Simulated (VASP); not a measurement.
# Si5P3 in VASP: a series of runs

The runs below take Si5P3 through single point, with PBE.

All numbers are computed with VASP 6.6.1; they aren't measurements. Logs are shortened: lines on timing, memory, paths and dates and some standing lists are left out, and cuts for length are marked.

## (1) The cell of the first run

The cell holds a disordered packing, 16 atoms: a = 6.216 Å, b = 6.143 Å, c = 6.064 Å, α = 89.46°, β = 90.21°, γ = 89.37°.

## (2) Single point, PBE

The input, INCAR:

```
  ALGO = Normal
  EDIFF = 1E-6
  ENCUT = 520
  GGA = PE
  ISIF = 2
  ISMEAR = -1
  ISYM = 0
  LASPH = True
  LCHARG = False
  LREAL = Auto
  LWAVE = False
  NBANDS = 49
  NELM = 80
  PREC = Accurate
  SIGMA = 0.1241
```

The input, KPOINTS:

```
Automatic mesh
0
Gamma
  1 1 1
  0.25 0.25 0.25
```

The input, POSCAR:

```
Si5P3
1.0
    6.2157380000      0.0340420000     -0.0111490000
    0.0340420000      6.1431130000      0.0288260000
   -0.0111490000      0.0288260000      6.0640340000
Si P
10 6
Direct
    0.7382199848      0.0495144676      0.4384772761
   -0.0521282518      0.6423937516      0.4830758172
    0.0127950006      0.9537701386      0.7552797813
    0.1504901045      0.3669425917      0.7555405077
    0.6733119585      0.7669554552      0.6890684480
    0.3034330582      0.0547503132      0.5659880440
    0.8382518885      0.3679275358      0.1888156945
    0.4749958022      0.4885611710      0.2245095367
    0.2128191851      0.1932165420      0.1738069181
    0.5527281767      0.3909276241      0.5948954915
    0.0033458392      0.8888230311      0.2185104981
    0.8047585963      0.2700932753      0.8312945714
    0.9488687644      0.6556691008      0.9254573144
    0.4615539030      0.8266717941      0.3238582144
    0.3472443903      0.6405110898      0.8699821035
    0.5763590385      0.0603203238      0.0477353909
```

Potentials or basis: VASP PAW PBE potentials, release 64 (Si, P).

On the command line:

```bash
> cat potpaw_PBE.64/Si/POTCAR potpaw_PBE.64/P/POTCAR > POTCAR
> mpirun -np 1 vasp_std > vasp.out
```

OUTCAR:

```text
EDIFF = 1E-6
   ENCUT = 520
   GGA = PE
   ISIF = 2
   ISMEAR = -1
   ISYM = 0
   LASPH = True
   LREAL = Auto
   NELM = 80
   PREC = Accurate

 ion  position               nearest neighbor table
   1  0.738  0.050  0.438-  14 2.32   5 2.34  11 2.34   7 2.55  16 2.57  10 2.57   3 2.62  12 2.78
                             6 2.81   2 2.82
   2  0.948  0.642  0.483-  11 2.23   5 2.25   7 2.56   3 2.57   4 2.66  13 2.68   1 2.82  10 2.99

   3  0.013  0.954  0.755-  13 2.14   6 2.23  12 2.37   5 2.45   2 2.57   1 2.62   4 2.69  11 2.83
                            15 2.90
   4  0.150  0.367  0.756-  15 2.21  12 2.28  13 2.40   6 2.43   2 2.66   3 2.69  10 2.69   9 2.77

   5  0.673  0.767  0.689-   2 2.25  13 2.32   1 2.34  15 2.44   3 2.45  10 2.51  14 2.59  16 2.90
                             6 2.97
   6  0.303  0.055  0.566-   3 2.23  14 2.26   4 2.43   9 2.58  10 2.60   1 2.81   5 2.97  11 3.00

   7  0.838  0.368  0.189-  12 2.26   8 2.38  13 2.48   1 2.55   9 2.56   2 2.56  16 2.65  10 3.04

   8  0.475  0.489  0.225-  14 2.17  10 2.37   7 2.38  15 2.46   9 2.47  16 2.91
   9  0.213  0.193  0.174-  11 2.30   8 2.47  16 2.52   7 2.56   6 2.58   4 2.77  14 2.86
  10  0.553  0.391  0.595-  12 2.24   8 2.37   5 2.51   1 2.57   6 2.60  15 2.60   4 2.69   2 2.99
                             7 3.04
  11  0.003  0.889  0.219-   2 2.23   9 2.30  13 2.32   1 2.34   3 2.83  14 2.94   6 3.00
  12  0.805  0.270  0.831-  10 2.24   7 2.26   4 2.28  16 2.33   3 2.37  13 2.61   1 2.78
  13  0.949  0.656  0.925-   3 2.14  11 2.32   5 2.32   4 2.40   7 2.48  15 2.50  12 2.61   2 2.68

  14  0.462  0.827  0.324-   8 2.17   6 2.26  16 2.31   1 2.32   5 2.59   9 2.86  11 2.94
  15  0.347  0.641  0.870-   4 2.21   5 2.44   8 2.46  13 2.50  10 2.60   3 2.90
  16  0.576  0.060  0.048-  14 2.31  12 2.33   9 2.52   1 2.57   7 2.65   5 2.90   8 2.91

IMPORTANT INFORMATION: All symmetrisations will be switched off!
NOSYMM: (Re-)initialisation of all symmetry stuff for point group C_1.

----------------------------------------------------------------------------------------

                                     Primitive cell

  volume of cell :     231.5360

  direct lattice vectors                    reciprocal lattice vectors
     6.215738000  0.034042000 -0.011149000     0.160887371 -0.000892964  0.000300043
     0.034042000  6.143113000  0.028826000    -0.000892964  0.162792505 -0.000775492
    -0.011149000  0.028826000  6.064034000     0.000300043 -0.000775492  0.164910965

  length of vectors
     6.215841218  6.143274951  6.064112762     0.160890128  0.162796801  0.164913061

  position of ions in fractional coordinates (direct lattice)
     0.738219985  0.049514468  0.438477276
     0.947871748  0.642393752  0.483075817
     0.012795001  0.953770139  0.755279781
     0.150490105  0.366942592  0.755540508
     0.673311959  0.766955455  0.689068448
     0.303433058  0.054750313  0.565988044
[... 8 lines left out ...]
     0.347244390  0.640511090  0.869982104
     0.576359039  0.060320324  0.047735391

  ion indices of the primitive-cell ions
   primitive index   ion index
                 1           1
                 2           2
                 3           3
                 4           4
                 5           5
                 6           6
[... 8 lines left out ...]
                15          15
                16          16

----------------------------------------------------------------------------------------

 KPOINTS: Automatic mesh

Automatic generation of k-mesh.
 Grid dimensions read from file:
 generate k-points for:    1    1    1

 Generating k-lattice:

  Cartesian coordinates                     Fractional coordinates (reciprocal lattice)
     0.160887371 -0.000892964  0.000300043     1.000000000 -0.000000000  0.000000000
    -0.000892964  0.162792505 -0.000775492    -0.000000000  1.000000000  0.000000000
     0.000300043 -0.000775492  0.164910965    -0.000000000  0.000000000  1.000000000

  Length of vectors
     0.160890128  0.162796801  0.164913061

  Shift w.r.t. Gamma in fractional coordinates (k-lattice)
     0.250000000  0.250000000  0.250000000

 Subroutine IBZKPT returns following result:
 ===========================================

 Found      1 irreducible k-points:

 Following reciprocal coordinates:
            Coordinates               Weight
  0.250000  0.250000  0.250000      2.000000
   k-points           NKPTS =      1   k-points in BZ     NKDIM =      1   number of bands    NBANDS=     49
   number of dos      NEDOS =    301   number of ions     NIONS =     16
   total plane-waves  NPLWV = 110592
   dimension x,y,z NGX =    48 NGY =   48 NGZ =   48
   dimension x,y,z NGXF=    96 NGYF=   96 NGZF=   96
   ions per type =              10   6
   NGX,Y,Z   is equivalent  to a cutoff of  12.84, 12.99, 13.16 a.u.
   NGXF,Y,Z  is equivalent  to a cutoff of  25.68, 25.98, 26.32 a.u.
 SYSTEM =  unknown system
   PREC   = accura    normal or accurate (medium, high low for compatibility)
   ISTART =      0    job   : 0-new  1-cont  2-samecut
   ICHARG =      2    charge: 1-file 2-atom 10-const
   ISPIN  =      1    spin polarized calculation?
   LNONCOLLINEAR =      F non collinear calculations
   LSORBIT =      F    spin-orbit coupling
   LASPH  =      T    aspherical Exc in radial PAW
   ENCUT  =  520.0 eV  38.22 Ry    6.18 a.u.  11.56 11.42 11.28*2*pi/ulx,y,z
   NELM   =     80;   NELMIN=  2; NELMDL= -5     # of ELM steps
   EDIFF  = 0.1E-05   stopping-criterion for ELM
   LREAL  =      T    real-space projection
   EDIFFG = 0.1E-04   stopping-criterion for IOM
   NSW    =      0    number of steps for IOM
   IBRION =     -1    ionic relax: 0-MD 1-quasi-New 2-CG
   NFREE  =      0    steps in history (QN), initial steepest desc. (CG)
   ISIF   =      2    stress and relaxation
   ISYM   =      0    0-nonsym 1-usesym 2-fastsym
   POTIM  = 0.5000    time-step for ionic-motion
   TEBEG  =    0.0;   TEEND  =   0.0 temperature during run
   PSTRESS=    0.0 pullay stress
   NELECT =      70.0000    total number of electrons
   NUPDOWN=      -1.0000    fix difference up-down
   EMIN   =  10.00;   EMAX   =-10.00  energy-range for DOS
   EFERMI =   0.00;   METHOD = LEGACY
   ISMEAR =    -1;   SIGMA  =   0.12  broadening in eV -4-tet -1-fermi 0-gaus
   EFERMI_NEDOS =   21; number of points for ismear=-14 and -15
   IALGO  =     38    algorithm
   IMIX   =      4    mixing-type and parameters
     AMIX     =   0.40;   BMIX     =  1.00
     AMIX_MAG =   1.60;   BMIX_MAG =  1.00
  volume/ion in A,a.u.               =      14.47        97.66
  Fermi-wavevector in a.u.,A,eV,Ry     =   1.098756  2.076348 16.425841  1.207265
  Thomas-Fermi vector in A             =   2.235139
   LORBIT       =      0    0 simple, 1 ext, 2 COOP (PROOUT), +10 PAW based schemes
   GGA     = PE    functional components
   LHFCALC =     F    Hartree Fock is set to
   AEXX    =    0.0000 exact exchange contribution
   IVDW    =     0    specifies the selected vdW correction
   LEPSILON=     F    determine dielectric tensor
   LRPA    =     F    only Hartree local field effects (RPA)
 non-spin polarized calculation
  energy-cutoff  :      520.00
  volume of cell :      231.54
 maximum number of plane-waves:      6236
 NGX is ok and might be reduce to    48
   NGX = 23   NGY = 23   NGZ = 23

 number of electron      69.9999998 magnetization

 Free energy of the ion-electron system (eV)
  ---------------------------------------------------
  ext. energy  EPLUGINS =         0.00000000
  ---------------------------------------------------
  free energy    TOTEN  =       -79.42194794 eV

  energy without entropy =      -79.30587474  energy(sigma->0) =      -79.36391134

 E-fermi :   9.5750     XC(G=0): -11.1080

 val. band max:        9.2226417044   @ k =   0.2500   0.2500   0.2500
 cond. band min:       9.9309066539   @ k =   0.2500   0.2500   0.2500
 fundamental gap:      0.7082649495
 Fermi energy:         9.5749510999

 k-point     1 :       0.2500    0.2500    0.2500
  band No.  band energies     occupation
      1      -5.6836      2.00000
      2      -4.5576      2.00000
      3      -3.6937      2.00000
      4      -3.1727      2.00000
      5      -2.4252      2.00000
      6      -1.5570      2.00000
[... 39 lines left out ...]
     46      12.9134      0.00000
     47      13.1215      0.00000
 [bands above 47 left out]

------------------------ aborting loop because EDIFF is reached ----------------------------------------

  FORCE on cell =-STRESS in cart. coord.  units (eV):
  Direction    XX          YY          ZZ          XY          YZ          ZX
  --------------------------------------------------------------------------------------
  -------------------------------------------------------------------------------------
  Total       19.3310789     24.5527021     16.5369199     14.3436524     12.0314059      4.5932626
  in kB      133.7667533    169.8992209    114.4317961     99.2548748     83.2546448     31.7843524
  external PRESSURE =     139.3659234 kB  Pullay stress =       0.0000000 kB

 VOLUME and BASIS-vectors are now :
 -----------------------------------------------------------------------------
  energy-cutoff  :      520.00
  volume of cell :      231.54
      direct lattice vectors                 reciprocal lattice vectors
     6.215738000  0.034042000 -0.011149000     0.160887371 -0.000892964  0.000300043
     0.034042000  6.143113000  0.028826000    -0.000892964  0.162792505 -0.000775492
    -0.011149000  0.028826000  6.064034000     0.000300043 -0.000775492  0.164910965

 POSITION                                       TOTAL-FORCE (eV/Angst)
 -----------------------------------------------------------------------------------
      4.58538      0.34194      2.65214         0.068629      0.703836     -0.402899
      5.90821      3.99249      2.93734         2.028614     -1.477643     -0.725711
      0.10358      5.88132      4.60739        -0.260214      0.942453     -0.712148
      0.93947      2.28107      4.59052         0.573657      0.136539     -1.043196
      4.20356      4.75428      4.19314        -2.379745      0.059873      1.857524
      1.88161      0.36298      3.43037         1.461463      1.106121     -0.246181
[... 8 lines left out ...]
      2.17049      3.97163      5.29019         1.438288      0.787549      0.637284
      3.58402      0.39155      0.28478        -1.128047     -0.526105     -0.672158
 -----------------------------------------------------------------------------------
    total drift:                               -0.007477     -0.005639      0.003409

  FREE ENERGIE OF THE ION-ELECTRON SYSTEM (eV)
  ---------------------------------------------------
  free  energy   TOTEN  =       -79.4219479357 eV

  energy  without entropy=      -79.3058747420  energy(sigma->0) =      -79.36391134
```

Wall time 24 s (1 thread of Intel Xeon Platinum 8259CL at 2.50GHz (Skylake/Cascade Lake), shared host); peak memory 0.29 GiB.

What came out:

```yaml
Free_energy: -79.4219 eV
Pressure: 13.9 GPa
Largest_force: 3.019 eV/Å
```

Forces on the atoms (eV/Å):
```
Si   0.069  0.704 -0.403
Si   2.029 -1.478 -0.726
Si  -0.260  0.942 -0.712
Si   0.574  0.137 -1.043
Si  -2.380  0.060  1.858
Si   1.461  1.106 -0.246
Si  -0.262  0.614  1.150
Si  -0.293 -0.308 -0.990
Si   0.180 -0.116 -0.700
Si  -1.124 -0.505  0.451
P    0.793 -0.795 -0.164
P   -0.078 -0.685  0.150
P   -0.546 -0.621  1.936
P   -0.473  0.683 -0.526
P    1.438  0.788  0.637
P   -1.128 -0.526 -0.672
```

Caveat: the k points lie up to 1.04 Å⁻¹ apart; the atoms stand as in a frame of molecular dynamics.

## (3) Single point, PBE

The input, INCAR:

```
ALGO = Normal
EDIFF = 1E-7
ENCUT = 520
GGA = PE
ISIF = 2
ISMEAR = -1
ISYM = 0
LASPH = T
LCHARG = F
LREAL = Auto
LWAVE = F
NBANDS = 49
NELM = 60
PREC = Accurate
SIGMA = 0.1241
```

KPOINTS is that of step 2.

The input, POSCAR:

```
Si5P3
1.0
    6.2157380000      0.0340420000     -0.0111490000
    0.0340420000      6.1431130000      0.0288260000
   -0.0111490000      0.0288260000      6.0640340000
Si P
10 6
Direct
    0.6731765673      0.0380004549      0.3221617564
    0.0498291414      0.7171784033      0.4662368582
    0.0895839177      0.8826942829      0.7777235790
    0.1117411663      0.3137164301      0.7328324037
    0.6522294974      0.7595526518      0.6933682829
    0.3695813247      0.0338994049      0.5622645384
    0.8786312853      0.4316067830      0.2331712459
    0.5231983638      0.4264365668      0.1955964756
    0.1919718343      0.1941269446      0.2584173160
    0.5427082491      0.3800740449      0.6212904875
   -0.0085675531      0.9253680918      0.1831298802
    0.7649304326      0.1630542632      0.8372814214
    0.9192677237      0.5841371490      0.8982437398
    0.4022512491      0.8188354233      0.2528630198
    0.3812683846      0.6029560561      0.8853006019
    0.3622365387      0.0954963432     -0.0800695053
```

Potentials or basis: VASP PAW PBE potentials, release 64 (Si, P).

On the command line:

```bash
> cat potpaw_PBE.64/Si/POTCAR potpaw_PBE.64/P/POTCAR > POTCAR
> mpirun -np 1 vasp_std > vasp.out
```

Run time: 26 s. Hardware: 1 thread of Intel Xeon Platinum 8259CL at 2.50GHz (Skylake/Cascade Lake), shared host; peak memory 0.29 GiB.

It converged, with:

| Item | Value |
| --- | --- |
| Free energy | -79.3883 eV |
| Pressure | 15.4 GPa |
| Largest force | 3.588 eV/Å |

Forces in eV/Å, atoms in the order of the input:
```
Si   0.565  0.195 -0.327
Si  -0.903 -2.959 -1.817
Si  -0.674  0.677  2.663
Si  -0.119  1.238 -0.768
Si   1.231  0.258 -0.087
Si   0.542  0.431 -1.407
Si   1.678  1.187  0.799
Si  -1.580  0.301  0.491
Si   0.480  1.343  0.366
Si  -0.115  0.202 -0.539
P   -1.402 -0.615 -0.322
P    0.901 -0.719 -0.212
P   -0.686 -0.133  0.115
P    0.237 -1.655 -0.654
P   -0.770 -0.324  0.193
P    0.616  0.573  1.505
```

Stress tensor (GPa, compression positive):
```
10.99 15.24  8.17
15.24 14.73  8.60
 8.17  8.60 20.49
```

Levels at points of the mesh, in eV from the Fermi level:
```csv
k point,band 32,band 33,band 34,band 35,band 36,band 37,band 38,band 39
"(0.25, 0.25, 0.25)",-1.32,-1.13,-1.01,-0.39,0.41,0.68,1.01,1.46
```

Caveat: the k points lie up to 1.04 Å⁻¹ apart; the atoms stand as in a frame of molecular dynamics.

(Continued in part 2 of 2.)
